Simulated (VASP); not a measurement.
# A VASP 6.6.1 single-point calculation on SrHfO3

INCAR

```
LWAVE = .FALSE.
GGA = CA
IBRION = -1
LASPH = .TRUE.
EDIFF = 1E-7
SIGMA = 0.01
NBANDS = 27
PREC = Accurate
ISIF = 2
NSW = 0
ISMEAR = 0
LREAL = .FALSE.
ENCUT = 520
LCHARG = .FALSE.
NELM = 120
```

KPOINTS

```
KPOINTS created by Atomic Simulation Environment
0
Gamma
9 9 9
0 0 0
```

POSCAR

```
Sr Hf O
 1.0000000000000000
     4.1180616827296888    0.0000000000000000    0.0000000000000000
     0.0000000000000000    4.1180616827296888    0.0000000000000000
     0.0000000000000000    0.0000000000000000    4.1180616827296888
 Sr  Hf  O
   1   1   3
Cartesian
 -0.0000000000000000  0.0000000000000000  0.0000000000000000
  2.0590308413648448  2.0590308413648448  2.0590308413648448
  2.0590308413648448  2.0590308413648448 -0.0000000000000000
  2.0590308413648448 -0.0000000000000000  2.0590308413648448
  0.0000000000000000  2.0590308413648448  2.0590308413648448
```

The recommended LDA PAW datasets give the neutral cell 38 valence electrons.

Command

```
mpirun -np 1 vasp_std
```

Task: How does this run end, and what does it give?

Result: It converged. Results: gap between bands v and c on the k mesh 3.61 eV; least direct gap on the k mesh 3.88 eV; pressure -7.1 GPa. Band v is the last that the valence electrons fill when counted band by band, and c is the next.

OSZICAR

```
N       E                     dE             d eps       ncg     rms          rms(c)
DAV:   1     0.204948236669E+03    0.20495E+03   -0.21468E+04  1898   0.139E+03
DAV:   2    -0.420284795501E+02   -0.24698E+03   -0.23915E+03  2310   0.325E+02
DAV:   3    -0.535875159113E+02   -0.11559E+02   -0.11508E+02  2531   0.647E+01
DAV:   4    -0.538943982341E+02   -0.30688E+00   -0.30654E+00  2907   0.830E+00
DAV:   5    -0.538973444544E+02   -0.29462E-02   -0.29461E-02  2428   0.758E-01    0.672E+01
DAV:   6    -0.474624381266E+02    0.64349E+01   -0.31878E+01  2137   0.303E+01    0.568E+01
DAV:   7    -0.472226136015E+02    0.23982E+00   -0.19770E+00  2363   0.861E+00    0.339E+01
DAV:   8    -0.471581452142E+02    0.64468E-01   -0.22978E-01  2419   0.385E+00    0.689E+00
DAV:   9    -0.471470125117E+02    0.11133E-01   -0.64853E-02  2327   0.159E+00    0.223E+00
DAV:  10    -0.471464721567E+02    0.54036E-03   -0.57632E-03  2666   0.442E-01    0.125E-01
DAV:  11    -0.471464830766E+02   -0.10920E-04   -0.34632E-04  2445   0.118E-01    0.275E-01
DAV:  12    -0.471464678945E+02    0.15182E-04   -0.10082E-04  2791   0.707E-02    0.492E-02
DAV:  13    -0.471464688068E+02   -0.91235E-06   -0.11455E-05  2427   0.194E-02    0.147E-02
DAV:  14    -0.471464688069E+02   -0.33197E-10   -0.12564E-06  2599   0.822E-03    0.174E-02
DAV:  15    -0.471464688039E+02    0.29386E-08   -0.26593E-07  2267   0.295E-03
   1 F= -.47146469E+02 E0= -.47146469E+02  d E =-.280171E-14
```

On sound settings LDA gives a gap of 3.58 eV on its mesh and a pressure of -7.1 GPa for the intended cell.

Timing: the VASP run behind this (5 atoms in its input) needed 52 s (wall time) on one MPI rank of Intel Xeon Platinum 8488C. The host was shared, so the time is rough.
